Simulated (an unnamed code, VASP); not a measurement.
# W (W(110)) in two plane-wave programs, part 2 of 2

One calculation is typed for both programs; each brings its own data sets and cutoff. How far apart do they land?

VASP 6.6.1 and the unnamed code.

So far: The structure; VASP: single point, PBE.

### 3. The unnamed code: single point, PBE

Level of this step: the unnamed code beside VASP: Kohn-Sham DFT, plane waves, PBE (unnamed code).

The unnamed code runs on its default PAW (the set named soft_2) files.

The same cell, functional, mesh and smearing now go to the unnamed code, which takes its cutoff from its data sets.

Contents of input.yaml:

```yaml
crystal:
  lattice:
    - [6.3441232764, 0.0, 0.0]
    - [3.1720616382, 4.4859725894, 0.0]
    - [0.0, 0.0, 21.7289588841]
  atoms:
    - { symbol: W, position: [0.75, 0.5, 0.3451615] }
    - { symbol: W, position: [0.25, 0.5, 0.3451615] }
    - { symbol: W, position: [0.75, 0.0, 0.3451615] }
    - { symbol: W, position: [0.25, 0.0, 0.3451615] }
    - { symbol: W, position: [0.0, 0.0, 0.44838717] }
    - { symbol: W, position: [0.5, 0.0, 0.44838717] }
    - { symbol: W, position: [0.0, 0.5, 0.44838717] }
    - { symbol: W, position: [0.5, 0.5, 0.44838717] }
    - { symbol: W, position: [0.75, 0.5, 0.5519757552] }
    - { symbol: W, position: [0.25, 0.5, 0.5519757552] }
    - { symbol: W, position: [0.75, 0.0, 0.5519757552] }
    - { symbol: W, position: [0.25, 0.0, 0.5519757552] }
    - { symbol: W, position: [0.0, 0.0, 0.6509257998] }
    - { symbol: W, position: [0.5, 0.0, 0.6509257998] }
    - { symbol: W, position: [0.0, 0.5, 0.6509257998] }
    - { symbol: W, position: [0.5, 0.5, 0.6509257998] }
hamiltonian:
  xc: pbe
  pseudopotentials: { kind: paw }
kpoints:
  mp_grid: { grid: [5, 5, 1] }
scf:
  occupations: { method: methfessel_paxton, width: 0.15 }
  n_extra_bands: 8
efield:
  axis: 3
  dipole_correction: true
  ramp_width: 0.04
output:
  forces: true
  eigenvalues: true
```

Started as:

```sh
dft run input.yaml --threads 8 --pin off --max-ram 18432MiB --backend cpu --events-out ev --progress --plain --runs-dir out
```

Numbers of over 12 decimals in the logs are rounded to 6 here.

The program printed:

```text
scf.n_extra_bands = 8 over 112 filled bands (N_el = 224.0): the run solves 120 bands
Engine: dft, aarch64-unknown-linux-gnu
Pseudopotentials: kind: paw
Pseudopotential: W, paw, valence charge 14, recommended cutoff 420 eV (normal), W.paw
Functional definition: PBE
  parameter kappa = 0.804
  parameter beta = 0.066725
  exchange = pbe_x(kappa = kappa, mu = beta*pi^2/3)
  correlation = pbe_c(beta = beta)
Crystal: 16 atoms, lattice volume = 618.397 Å³
Basis set: ecut = 420 eV, 12081 PW (Γ), exchange–correlation on 90×80×300 points (8 copies of the dense FFT grid, shifted against one another)
Bands: 120, of which v1, the nominal top of the filled ones, is band 112 counted from 1 (111 counted from 0)
Symmetry: 16 space group operations
Space group: Cmm2 (ITA 35), of the structure as read, at distance tolerance 8.5e-5 Å
k-points: 9 of 25
Non-local potential: W, projectors of the file, l = 0: 3, l = 1: 2, l = 2: 2, l = 3: 1
PAW form: soft (Blöchl's): semilocal exchange-correlation on the pseudo side does not see the compensation charge
PAW one-centre angular grid: W, 590 points (default); XC on 64 Gauss nodes
Initial density: superposition of atomic densities (neutral atoms: chi_scale 0, normalization atom), corrected by the library's trained network
Initial wavefunctions: pseudopotential atomic-orbital guess
Functional: x = pbe(κ = 0.804, μ = 0.219515), c = pbe(β = 0.066725)
SCF iter   1: F=—  HF=-166145.666281 eV  |F-HF|=—  |Δ(HF+E_count)|=         —  Δρ=9.40e-3  dr2=5.58e0  ethr=1.77e-3  p=0.015 e·Å  D=4.44e-3 V/Å  ΔV_dip=-0.10 eV  dr2_dipole=1.92e-3  V_vac-E_F(+/−)=4.97/5.07 eV  ⟨swp⟩=8.8  Hψ=5609  notcnv=0
efield: sawtooth ramp at fractional position 0.9780 (placed from the atoms, in the widest stretch of the axis that holds none; the zero of the levels goes with the place), width 0.0400; the density the first Hamiltonian is built on has a dipole p = 0.015 e·Å; the dipole correction subtracts the counter field D = 4.44e-3 V/Å, which shifts the + side's vacuum level by -0.10 eV against the − side's; the planar-averaged density in the ramp window peaks in size at 3.6e-5 e/Å³
preconditioner: auto → LDOS  [metal: Δε(μ)=0.067 eV  Ē_g=3.822 eV  σ=0.150 eV  W_gap=0.35  n_scr=110 (ndim 8)  ℏωp=14.6 eV  f_vac=0.509  D(μ)=16.37/eV (n_scr^D=102)  β→1.0]
SCF iter   2: F=—  HF=-166145.413263 eV  |F-HF|=—  |Δ(HF+E_count)|=   2.53e-1  S|Δr|=    0.00e0  Δρ=2.72e-3  dr2=8.10e-2  ethr=1.77e-3  p=0.022 e·Å  D=6.48e-3 V/Å  ΔV_dip=-0.14 eV  dr2_dipole=1.69e-2  V_vac-E_F(+/−)=4.84/4.98 eV  ⟨swp⟩=2.4  Hψ=1424  notcnv=0  defer=1
SCF iter   3: F=—  HF=-166145.413997 eV  |F-HF|=—  |Δ(HF+E_count)|=   7.34e-4  S|Δr|=    0.00e0  Δρ=6.10e-4  dr2=7.71e-3  ethr=3.62e-5  p=0.019 e·Å  D=5.46e-3 V/Å  ΔV_dip=-0.12 eV  dr2_dipole=4.91e-6  V_vac-E_F(+/−)=4.83/4.95 eV  ⟨swp⟩=3.1  Hψ=1794  notcnv=0  defer=1
SCF iter   4: F=—  HF=-166145.413908 eV  |F-HF|=—  |Δ(HF+E_count)|=   8.86e-5  S|Δr|=    0.00e0  Δρ=1.72e-4  dr2=7.33e-4  ethr=3.44e-6  p=0.019 e·Å  D=5.45e-3 V/Å  ΔV_dip=-0.12 eV  dr2_dipole=1.24e-4  V_vac-E_F(+/−)=4.82/4.94 eV  ⟨swp⟩=2.7  Hψ=1623  notcnv=0  defer=1
SCF iter   5: F=—  HF=-166145.413853 eV  |F-HF|=—  |Δ(HF+E_count)|=   5.49e-5  S|Δr|=    0.00e0  Δρ=4.70e-5  dr2=3.56e-5  ethr=3.27e-7  p=0.018 e·Å  D=5.33e-3 V/Å  ΔV_dip=-0.12 eV  dr2_dipole=1.03e-5  V_vac-E_F(+/−)=4.82/4.94 eV  ⟨swp⟩=3.0  Hψ=1759  notcnv=0  defer=1
SCF iter   6: F=—  HF=-166145.413982 eV  |F-HF|=—  |Δ(HF+E_count)|=   1.29e-4  S|Δr|=    0.00e0  Δρ=1.60e-5  dr2=8.04e-6  ethr=1.59e-8  p=0.018 e·Å  D=5.25e-3 V/Å  ΔV_dip=-0.11 eV  dr2_dipole=8.21e-8  V_vac-E_F(+/−)=4.82/4.93 eV  ⟨swp⟩=3.0  Hψ=2072  notcnv=0  defer=1
SCF iter   7: F=—  HF=-166145.413982 eV  |F-HF|=—  |Δ(HF+E_count)|=   2.77e-7  S|Δr|=    0.00e0  Δρ=5.43e-6  dr2=9.66e-7  ethr=3.59e-9  p=0.018 e·Å  D=5.22e-3 V/Å  ΔV_dip=-0.11 eV  dr2_dipole=1.16e-8  V_vac-E_F(+/−)=4.82/4.93 eV  ⟨swp⟩=2.4  Hψ=1621  notcnv=0  defer=1
SCF iter   8: F=-166145.413982 eV  HF=-166145.413982 eV  |F-HF|=1.64e-8  |Δ(HF+E_count)|=   2.91e-7  S|Δr|=    0.00e0  Δρ=2.12e-6  dr2=7.72e-8  ethr=4.46e-11  p=0.018 e·Å  D=5.19e-3 V/Å  ΔV_dip=-0.11 eV  dr2_dipole=1.43e-10  V_vac-E_F(+/−)=4.82/4.93 eV  ⟨swp⟩=11.0  Hψ=5778  notcnv=0
SCF 1 converged in 8 iterations: F = -166145.413982 eV  dr2 = 7.72e-8
  greatest PAW one-centre occupation: 1.000 electrons in one spin orbital (limit 2), on the W atom at site 3 (counted from 0), in its partial waves of l = 0
SCF converged after 8 iterations
Stability not checked: this state was not tested for a lower state beside it, because cold or Methfessel-Paxton smearing, or corrected tetrahedra, fill the levels in a way that the test cannot read (fill_not_monotonic; see scf.lower_state_search)
Free energy (F): -166145.413982 eV
Harris-Foulkes:  -166145.413982 eV  (|F-HF|=1.64e-8)
Internal energy: -166145.410130 eV  (E = F + TS)
E sigma→0 (E₀):  -166145.413019 eV
Entropy (-TS):   -0.003852 eV (-0.241 meV/atom)
Fermi energy:    6.497160 eV
Step filling:    the computed levels leave a gap of 0.0205 eV = 0.1 smearing widths at the electron count; against every level under it full and every level over it empty, smearing changes F+E_penalty+E_count by -5.125 meV and its σ→0 estimate by -4.162 meV
Dipole field:    D = 0.005200 V/Å  (p = 0.017769 e·Å, saw-weighted, corrected)
Work function:   Φ+ = 4.8189 eV   Φ− = 4.9319 eV
Levels:          The Fermi level and band energies are counted from a zero that moves with the ramp; work functions are not
--- Per-component energies (eV) ---
  E_band       = -4880.054216
  E_kinetic    = 7168.835351
  E_local      = -216951.123724  (includes V_loc(G=0)·N_el)
  E_nonlocal   = 17.613614
  E_hartree    = 105340.136827
  E_xc         = -4253.237149
  E_vxc        = -3797.075013  (∫ρ·V_xc dr)
  E_paw        = -136999.501116  (= ΣΔE_a)
  E_vpaw       = -1998.477043  (= ΣTr[D̂ρ^β])
  E_aug_tail   = -0.000954  (compensation charges beyond the density's cutoff)
  E_efield     = 0.000046  (sawtooth field / dipole correction)
  E_vefield    = -0.026959  (∫n·V_field dr)
  E_ewald      = 79531.866974
  E_smearing   = -0.003852  (= −TS)
  E_closure    = -0.000000  (closes the sum)
  Σ components = -166145.413982   (vs F -166145.413982, Δ=0.00e0)
--- Forces (eV/Å), atoms counted from 1 ---
  atom   1  W      0.00000000     0.00000000     0.50750396
  atom   2  W      0.00000000     0.00000000     0.50750396
  atom   3  W      0.00000000     0.00000000     0.50750396
  atom   4  W      0.00000000     0.00000000     0.50750396
  atom   5  W     -0.00000000     0.00000000    -0.64771424
  atom   6  W     -0.00000000     0.00000000    -0.64771424
  atom   7  W     -0.00000000     0.00000000    -0.64771424
  atom   8  W     -0.00000000     0.00000000    -0.64771424
  atom   9  W     -0.00000000    -0.00000000    -0.09396102
  atom  10  W     -0.00000000    -0.00000000    -0.09396102
  atom  11  W     -0.00000000    -0.00000000    -0.09396102
  atom  12  W     -0.00000000    -0.00000000    -0.09396102
  atom  13  W      0.00000000     0.00000000     0.23409748
  atom  14  W      0.00000000     0.00000000     0.23409748
  atom  15  W      0.00000000    -0.00000000     0.23409748
  atom  16  W      0.00000000     0.00000000     0.23409748
  max |Σ_I F_I| component: 2.95e-4 eV/Å
--- Band table (eV; the first three rows and the last of 9) ---
  k-point 0: bands = [... 108 lower, 7.1792, 7.2068, 7.2068, 7.2182, 7.2182, 7.2322, 7.5676, 7.6387, ... 4 higher]
  k-point 1: bands = [... 108 lower, 6.2917, 6.3696, 6.8113, 6.8113, 7.0439, 7.1177, 7.1665, 7.3796, ... 4 higher]
  k-point 2: bands = [... 108 lower, 5.7207, 5.7279, 5.7440, 6.0238, 6.1481, 6.1481, 6.5543, 6.6242, ... 4 higher]
  k-point 8: bands = [... 108 lower, 5.2420, 5.3107, 6.2557, 6.3009, 6.5468, 6.6276, 6.9141, 7.0291, ... 4 higher]
```

The job ended after 17 s (8 threads of Arm Neoverse N1, shared host; peak memory 2.8 GiB; 2.1 min of CPU time).

Reading the cycles: dr2 is the Hartree energy of the density residual (eV), the measure of convergence; HF is the Harris–Foulkes estimate of the energy, which meets the free energy F at convergence.

### 4. Comparison

Known differences besides the potentials themselves: the data sets hold 224 valence electrons in the unnamed code (default PAW (the set named soft_2) files) and 96 in VASP; the cutoff is 420 eV in the unnamed code and 320 eV in VASP (PREC = Normal, projectors in real space). Total energies have different zeros and are not compared.

Both answers:

```
                                   quantity  unnamed  VASP  difference
 work function, lower of the two faces (eV)    4.82  4.83       -0.01
work function, higher of the two faces (eV)    4.93  4.95       -0.01
```

Forces on 10 of the 16 atoms, those with the largest forces and the largest differences (eV/Å; atoms numbered as in POSCAR):

| atom | unnamed code x, y, z | VASP x, y, z |
| --- | --- | --- |
| W1 | 0.000, 0.000, 0.508 | 0.000, 0.000, 0.684 |
| W2 | 0.000, 0.000, 0.508 | 0.000, 0.000, 0.684 |
| W3 | 0.000, 0.000, 0.508 | 0.000, 0.000, 0.684 |
| W5 | 0.000, 0.000, -0.648 | 0.000, 0.000, -0.685 |
| W6 | 0.000, 0.000, -0.648 | 0.000, 0.000, -0.685 |
| W7 | 0.000, 0.000, -0.648 | 0.000, 0.000, -0.685 |
| W8 | 0.000, 0.000, -0.648 | 0.000, 0.000, -0.685 |
| W13 | 0.000, 0.000, 0.234 | 0.000, 0.000, 0.002 |
| W14 | 0.000, 0.000, 0.234 | 0.000, 0.000, 0.002 |
| W16 | 0.000, 0.000, 0.234 | 0.000, 0.000, 0.002 |

The forces differ by 89 meV/Å r.m.s., which is 31.9 % of the r.m.s. force of 0.28 eV/Å (both taken over all components, held atoms included). VASP's log warns that it found no field-free region in the vacuum, so its work functions are uncertain.

### 5. What the set-up changes

Further runs change the set-up of one program: the unnamed code's method, potentials or start, or VASP's data sets, cutoff or form of LDA. The table gives the unnamed code less VASP for each quantity, since a change that brings one quantity closer may part another.

```csv
run,r.m.s. force difference (meV/Å),"work function, lower of the two faces (eV)","work function, higher of the two faces (eV)"
as above,89,-0.012,-0.014
norm-conserving potentials (cutoff 1007 eV),93,-0.0081,-0.013
```

The further unnamed-code run took 69 s on 8 threads of Arm Neoverse N1, shared host.

### 6. Results

| Quantity | Value |
| --- | --- |
| r.m.s. force difference (single point, PBE) | 32 % of the r.m.s. force |

**Reading.** The r.m.s. force difference is 32 % of the r.m.s. force (single point, PBE), beyond the 3 % picked in this series as the mark of a large difference. Single point, PBE, norm-conserving potentials (cutoff 1007 eV): the difference in work function, lower of the two faces goes from -0.012 to -0.0081 eV. 1 further run of this series is not shown here. How closely two codes agree says nothing of how well the functional describes the real material.

[Lines on the potential files, build, host, timing and source positions are cut from VASP's logs without a mark.]

[Logs are printed without paths, hosts, clocks, repeated set-up lines and the standing remarks that a program may print on its own settings, such as how far it seeks lower states.]

[Hosts, paths, dates, database ids (printed as entryN), source tags and the programs' standing remarks are cut or masked in the printed files.]
